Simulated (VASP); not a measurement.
Write the native input for VASP 6.6.1 that does the following.

```
Task                   : single point
Functional             : PBEsol
Potentials or basis    : VASP PAW PBE potentials, release 64 (La, Bi_d)
Cutoff                 : 500 eV
k mesh                 : 10 × 10 × 10
Occupations            : gaussian, width 0.05 eV
Spin                   : no spin polarisation
Dipole correction      : no
Further INCAR settings : ALGO = Normal; EDIFF = 1e-06; NBANDS = 20
```

The structure of LaBi lies in POSCAR:

```
LaBi
1.0
    0.0000000000      3.2883597604      3.2883597604
    3.2883597604      0.0000000000      3.2883597604
    3.2883597604      3.2883597604      0.0000000000
La Bi
1 1
Direct
    0.5000000000      0.5000000000      0.5000000000
    0.0000000000      0.0000000000      0.0000000000
```

One way to write it, as run:

INCAR

```
SYSTEM = LaBi
ALGO = Normal
EDIFF = 1E-6
ENCUT = 500
GGA = PS
GGA_COMPAT = .False.
ISIF = 2
ISMEAR = 0
LASPH = .True.
LCHARG = .False.
LMAXMIX = 6
LREAL = .False.
LWAVE = .False.
NBANDS = 20
NELM = 200
PREC = Accurate
SIGMA = 0.05
```

KPOINTS

```
k-points
0
Gamma
  10 10 10
  0 0 0
```

Potentials or basis: VASP PAW PBE potentials, release 64 (La, Bi_d).

Launch:

```console
$ cat potpaw_PBE.64/La/POTCAR potpaw_PBE.64/Bi_d/POTCAR > POTCAR
$ mpirun -np 1 vasp_std > vasp.out
```

It gave:

```json
{"Pressure": "-0.6 GPa", "Band gap on the k mesh": "zero (bands 13 and 14 overlap by 0.54 eV)"}
```

Caveat: the PAW data sets were made with another functional, which shifts forces and pressure a little; spin-orbit coupling is left out, which moves the levels of the heavy elements.

It took 80 s on 1 thread of Intel Xeon 8481C, with other jobs on the host, peak memory 0.25 GiB.
